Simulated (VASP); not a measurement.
Input:

```yaml
crystal:
  lattice:
    - [0.00000, 3.20442, 3.20442]
    - [3.20442, 0.00000, 3.20442]
    - [3.20442, 3.20442, 0.00000]
  atoms:
    - { symbol: Mg, position: [0.25000, 0.25000, 0.25000] }
    - { symbol: Mg, position: [0.71879, 0.78121, 0.71879] }
    - { symbol: Ge, position: [0.00000, 0.00000, 0.00000] }
```

These are PBE GGA, VASP's PBE PAW potentials (set 64) (plane waves; VASP) values and carry that method's errors. Settings: 480 eV cut-off, 8×8×8 Γ-centred mesh, Gaussian smearing of 0.050 eV, potentials Mg Ge_d.

Predict the energy per atom (σ→0), largest force, band gap (on the k-mesh) with the smallest direct gap where there is one.

```yaml
band gap (on the k-mesh): none (metal, semimetal or under 0.01 eV)
energy per atom (σ→0): -2.759 eV/atom
largest_force: 0.802 eV/Å
```

The compound is Mg2Ge in the antifluorite structure. This cell was strained or had an atom moved on purpose.
